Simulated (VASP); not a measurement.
# GeI (chair sheet) in VASP: single point with PBE

Aim: the single point of GeI (chair sheet) with PBE.

Everything below comes from runs of VASP 6.6.1. Logs are shortened: lines on timing, memory, paths and dates and some standing lists are left out, and cuts for length are marked.

## 1. The undisturbed slab

The cell holds a slab with vacuum, 4 atoms: a = 4.301 Å, b = 4.301 Å, c = 21.810 Å, α = 90.00°, β = 90.00°, γ = 120.00°.

## 2. Single point, PBE (plane stretched by 0.97, PAW files)

Input file INCAR:

```
SYSTEM = GeI
  ALGO = Fast
  DIPOL = 0.5 0.5 0.500
  EDIFF = 1E-6
  ENCUT = 520
  GGA = PE
  IDIPOL = 3
  ISIF = 2
  ISMEAR = -1
  LASPH = .TRUE.
  LCHARG = .FALSE.
  LDIPOL = .TRUE.
  LREAL = .FALSE.
  LWAVE = .FALSE.
  NBANDS = 29
  NELM = 100
  PREC = Accurate
  SIGMA = 0.03
```

Input file KPOINTS:

```
k-points
0
G
  12 12 1
  0 0 0
```

Input file POSCAR:

```
GeI
1.0
    4.1720087625      0.0000000000      0.0000000000
   -2.0860043812      3.6130655731      0.0000000000
    0.0000000000      0.0000000000     21.8096000000
Ge I
2 2
Direct
    0.3333333333      0.6666666667      0.4842334199
    0.6666666667      0.3333333333      0.5157665801
    0.3333333333      0.6666666667      0.3668108650
    0.6666666667      0.3333333333      0.6331891350
```

Potentials or basis: VASP PAW PBE potentials, release 64 (Ge_d, I).

On the command line:

```
$ cat potpaw_PBE.64/Ge_d/POTCAR potpaw_PBE.64/I/POTCAR > POTCAR
$ mpirun -np 1 vasp_std > vasp.out
```

OUTCAR:

```text
SYSTEM = GeI
   EDIFF = 1E-6
   ENCUT = 520
   GGA = PE
   ISIF = 2
   ISMEAR = -1
   LASPH = .TRUE.
   LREAL = .FALSE.
   NELM = 100
   PREC = Accurate

 ion  position               nearest neighbor table
   1  0.333  0.667  0.484-   2 2.50   2 2.50   2 2.50   3 2.56
   2  0.667  0.333  0.516-   1 2.50   1 2.50   1 2.50   4 2.56
   3  0.333  0.667  0.367-   1 2.56
   4  0.667  0.333  0.633-   2 2.56

  LATTYP: Found a hexagonal cell.
 ALAT       =     4.1720087625
 C/A-ratio  =     5.2276016762

  Lattice vectors:

 A1 = (   4.1720087625,   0.0000000000,   0.0000000000)
 A2 = (  -2.0860043812,   3.6130655731,   0.0000000000)
 A3 = (   0.0000000000,   0.0000000000,  21.8096000000)

Analysis of symmetry for initial positions (statically):
=====================================================================
 Subroutine PRICEL returns:
 Original cell was already a primitive cell.

 Routine SETGRP: Setting up the symmetry group for a
 hexagonal supercell.

 Subroutine GETGRP returns: Found 12 space group operations
 (whereof 12 operations were pure point group operations)
 out of a pool of 24 trial point group operations.

The static configuration has the point symmetry D_3d.

Analysis of symmetry for dynamics (positions and initial velocities):
=====================================================================
 Subroutine PRICEL returns:
 Original cell was already a primitive cell.

 Routine SETGRP: Setting up the symmetry group for a
 hexagonal supercell.

 Subroutine GETGRP returns: Found 12 space group operations
 (whereof 12 operations were pure point group operations)
 out of a pool of 24 trial point group operations.

The dynamic configuration has the point symmetry D_3d.

 Subroutine INISYM returns: Found 12 space group operations
 (whereof 12 operations are pure point group operations),
 and found     1 'primitive' translations

----------------------------------------------------------------------------------------

                                     Primitive cell

  volume of cell :     328.7523

  direct lattice vectors                    reciprocal lattice vectors
     4.172008762  0.000000000  0.000000000     0.239692689  0.138386639  0.000000000
    -2.086004381  3.613065573  0.000000000     0.000000000  0.276773277  0.000000000
     0.000000000  0.000000000 21.809600000     0.000000000  0.000000000  0.045851368

  length of vectors
     4.172008762  4.172008762 21.809600000     0.276773277  0.276773277  0.045851368

  position of ions in fractional coordinates (direct lattice)
     0.333333333  0.666666667  0.484233420
     0.666666667  0.333333333  0.515766580
     0.333333333  0.666666667  0.366810865
     0.666666667  0.333333333  0.633189135

  ion indices of the primitive-cell ions
   primitive index   ion index
                 1           1
                 2           2
                 3           3
                 4           4

----------------------------------------------------------------------------------------

 KPOINTS: k-points

Automatic generation of k-mesh.
 Grid dimensions read from file:
 generate k-points for:   12   12    1

 Generating k-lattice:

  Cartesian coordinates                     Fractional coordinates (reciprocal lattice)
     0.019974391  0.011532220  0.000000000     0.083333333  0.000000000  0.000000000
     0.000000000  0.023064440  0.000000000     0.000000000  0.083333333  0.000000000
     0.000000000  0.000000000  0.045851368     0.000000000  0.000000000  1.000000000

  Length of vectors
     0.023064440  0.023064440  0.045851368

  Shift w.r.t. Gamma in fractional coordinates (k-lattice)
     0.000000000  0.000000000  0.000000000

 Subroutine IBZKPT returns following result:
 ===========================================

 Found     19 irreducible k-points:

 Following reciprocal coordinates:
            Coordinates               Weight
  0.000000  0.000000  0.000000      1.000000
  0.083333  0.000000  0.000000      6.000000
  0.166667  0.000000  0.000000      6.000000
  0.250000  0.000000  0.000000      6.000000
  0.333333  0.000000  0.000000      6.000000
  0.416667  0.000000  0.000000      6.000000
[... 11 lines left out ...]
  0.333333  0.250000  0.000000     12.000000
  0.333333  0.333333  0.000000      2.000000
   k-points           NKPTS =     19   k-points in BZ     NKDIM =     19   number of bands    NBANDS=     29
   number of dos      NEDOS =    301   number of ions     NIONS =      4
   total plane-waves  NPLWV = 165888
   dimension x,y,z NGX =    32 NGY =   32 NGZ =  162
   dimension x,y,z NGXF=    64 NGYF=   64 NGZF=  324
   ions per type =               2   2
   NGX,Y,Z   is equivalent  to a cutoff of  12.75, 12.75, 12.35 a.u.
   NGXF,Y,Z  is equivalent  to a cutoff of  25.50, 25.50, 24.70 a.u.
 SYSTEM =  GeI
   PREC   = accura    normal or accurate (medium, high low for compatibility)
   ISTART =      0    job   : 0-new  1-cont  2-samecut
   ICHARG =      2    charge: 1-file 2-atom 10-const
   ISPIN  =      1    spin polarized calculation?
   LNONCOLLINEAR =      F non collinear calculations
   LSORBIT =      F    spin-orbit coupling
   LASPH  =      T    aspherical Exc in radial PAW
   ENCUT  =  520.0 eV  38.22 Ry    6.18 a.u.   7.76  7.76 40.55*2*pi/ulx,y,z
   NELM   =    100;   NELMIN=  2; NELMDL= -5     # of ELM steps
   EDIFF  = 0.1E-05   stopping-criterion for ELM
   LREAL  =      F    real-space projection
   EDIFFG = 0.1E-04   stopping-criterion for IOM
   NSW    =      0    number of steps for IOM
   IBRION =     -1    ionic relax: 0-MD 1-quasi-New 2-CG
   NFREE  =      0    steps in history (QN), initial steepest desc. (CG)
   ISIF   =      2    stress and relaxation
   ISYM   =      2    0-nonsym 1-usesym 2-fastsym
   POTIM  = 0.5000    time-step for ionic-motion
   TEBEG  =    0.0;   TEEND  =   0.0 temperature during run
   PSTRESS=    0.0 pullay stress
   NELECT =      42.0000    total number of electrons
   NUPDOWN=      -1.0000    fix difference up-down
   EMIN   =  10.00;   EMAX   =-10.00  energy-range for DOS
   EFERMI =   0.00;   METHOD = LEGACY
   ISMEAR =    -1;   SIGMA  =   0.03  broadening in eV -4-tet -1-fermi 0-gaus
   EFERMI_NEDOS =   21; number of points for ismear=-14 and -15
   IALGO  =     68    algorithm
   IMIX   =      4    mixing-type and parameters
     AMIX     =   0.40;   BMIX     =  1.00
     AMIX_MAG =   1.60;   BMIX_MAG =  1.00
  volume/ion in A,a.u.               =      82.19       554.63
  Fermi-wavevector in a.u.,A,eV,Ry     =   0.824521  1.558119  9.249713  0.679835
  Thomas-Fermi vector in A             =   1.936220
   LORBIT       =      0    0 simple, 1 ext, 2 COOP (PROOUT), +10 PAW based schemes
   GGA     = PE    functional components
   LHFCALC =     F    Hartree Fock is set to
   AEXX    =    0.0000 exact exchange contribution
   IVDW    =     0    specifies the selected vdW correction
   LEPSILON=     F    determine dielectric tensor
   LRPA    =     F    only Hartree local field effects (RPA)
 non-spin polarized calculation
 RMM-DIIS sequential band-by-band and
  energy-cutoff  :      520.00
  volume of cell :      328.75
 maximum number of plane-waves:      8901
 NGX is ok and might be reduce to    32
   NGX = 15   NGY = 15   NGZ = 81

 dipolmoment           0.000000      0.000000     -0.000000 electrons x Angstroem

 number of electron      41.9999992 magnetization

 dipolmoment           0.000000      0.000000      0.000000 electrons x Angstroem

 Free energy of the ion-electron system (eV)
  ---------------------------------------------------
  ext. energy  EPLUGINS =         0.00000000
  ---------------------------------------------------
  free energy    TOTEN  =       -12.61668469 eV

  energy without entropy =      -12.61559085  energy(sigma->0) =      -12.61613777

 E-fermi :  -1.4819     XC(G=0):  -3.9361

 val. band max:       -1.5037711183   @ k =   0.0000   0.0000   0.0000
 cond. band min:      -1.1004536843   @ k =   0.0833   0.0000   0.0000
 fundamental gap:      0.4033174341
 Fermi energy:        -1.4819128708

 k-point     1 :       0.0000    0.0000    0.0000
  band No.  band energies     occupation
      1     -26.5773      2.00000
      2     -26.5773      2.00000
      3     -26.5529      2.00000
      4     -26.5388      2.00000
      5     -26.5388      2.00000
      6     -26.4941      2.00000
[... 21 lines left out ...]
     28       3.3325      0.00000
     29       4.2608      0.00000

 k-point     2 :       0.0833    0.0000    0.0000
  band No.  band energies     occupation
      1     -26.5809      2.00000
      2     -26.5799      2.00000
      3     -26.5566      2.00000
      4     -26.5356      2.00000
      5     -26.5329      2.00000
      6     -26.4904      2.00000
[... 21 lines left out ...]
     28       3.3956      0.00000
     29       3.8570      0.00000

 k-point     3 :       0.1667    0.0000    0.0000
  band No.  band energies     occupation
      1     -26.5880      2.00000
      2     -26.5854      2.00000
      3     -26.5628      2.00000
      4     -26.5285      2.00000
      5     -26.5235      2.00000
      6     -26.4802      2.00000
[... 21 lines left out ...]
     28       3.5930      0.00000
     29       4.2076      0.00000

 k-point     4 :       0.2500    0.0000    0.0000
  band No.  band energies     occupation
      1     -26.5939      2.00000
      2     -26.5907      2.00000
      3     -26.5697      2.00000
      4     -26.5213      2.00000
      5     -26.5165      2.00000
      6     -26.4661      2.00000
[... 437 lines left out ...]
     28       4.9737      0.00000
     29       5.6273      0.00000

 k-point    18 :       0.3333    0.2500    0.0000
  band No.  band energies     occupation
      1     -26.6149      2.00000
      2     -26.5897      2.00000
      3     -26.5863      2.00000
      4     -26.5089      2.00000
      5     -26.4748      2.00000
      6     -26.4613      2.00000
[... 21 lines left out ...]
     28       5.3174      0.00000
     29       5.6090      0.00000

 k-point    19 :       0.3333    0.3333    0.0000
  band No.  band energies     occupation
      1     -26.6173      2.00000
      2     -26.5881      2.00000
      3     -26.5881      2.00000
      4     -26.5069      2.00000
      5     -26.4638      2.00000
      6     -26.4638      2.00000
[... 21 lines left out ...]
     28       5.3980      0.00000
     29       5.4194      0.00000

------------------------ aborting loop because EDIFF is reached ----------------------------------------

 vacuum level on the upper side and lower side of the slab       (xc-potential included)        -0.193        -0.193

  FORCE on cell =-STRESS in cart. coord.  units (eV):
  Direction    XX          YY          ZZ          XY          YZ          ZX
  --------------------------------------------------------------------------------------
  -------------------------------------------------------------------------------------
  Total        1.7246002      1.7246002      0.0444483      0.0000000      0.0000000      0.0000000
  in kB        8.4048554      8.4048554      0.2166192      0.0000000      0.0000000      0.0000000
  external PRESSURE =       5.6754434 kB  Pullay stress =       0.0000000 kB

 VOLUME and BASIS-vectors are now :
 -----------------------------------------------------------------------------
  energy-cutoff  :      520.00
  volume of cell :      328.75
      direct lattice vectors                 reciprocal lattice vectors
     4.172008762  0.000000000  0.000000000     0.239692689  0.138386639  0.000000000
    -2.086004381  3.613065573  0.000000000     0.000000000  0.276773277  0.000000000
     0.000000000  0.000000000 21.809600000     0.000000000  0.000000000  0.045851368

 POSITION                                       TOTAL-FORCE (eV/Angst)
 -----------------------------------------------------------------------------------
     -0.00000      2.40871     10.56094         0.000000      0.000000     -0.215855
      2.08600      1.20436     11.24866        -0.000000      0.000000      0.215855
     -0.00000      2.40871      8.00000         0.000000     -0.000000      0.015255
      2.08600      1.20436     13.80960         0.000000     -0.000000     -0.015255
 -----------------------------------------------------------------------------------
    total drift:                                0.000000      0.000000      0.000000

  FREE ENERGIE OF THE ION-ELECTRON SYSTEM (eV)
  ---------------------------------------------------
  free  energy   TOTEN  =       -12.6166846938 eV

  energy  without entropy=      -12.6155908495  energy(sigma->0) =      -12.61613777

 vacuum level on the upper side and lower side of the slab         3.227         3.227
```

Wall time 2.7 min (1 thread of Intel Xeon 6975P-C (Granite Rapids), shared host); peak memory 0.49 GiB.

What came out:

- Free energy: -12.6167 eV
- Largest force: 0.216 eV/Å
- Band gap on the k mesh: none (metal or under the smearing width)

Forces on the atoms (eV/Å):
```
Ge   0.000  0.000 -0.216
Ge   0.000  0.000  0.216
I    0.000  0.000  0.015
I    0.000  0.000 -0.015
```

Levels at points of the mesh, in eV from the Fermi level:
```tsv
k point	band 17	band 18	band 19	band 20	band 21	band 22	band 23	band 24	band 25	band 26
(0.00, 0.00, 0.00)	-1.73	-0.81	-0.81	-0.69	-0.02	-0.02	1.36	3.13	3.13	3.97
(0.50, 0.00, 0.00)	-2.89	-2.60	-2.56	-1.30	-0.69	0.64	2.35	2.58	5.17	5.80
```
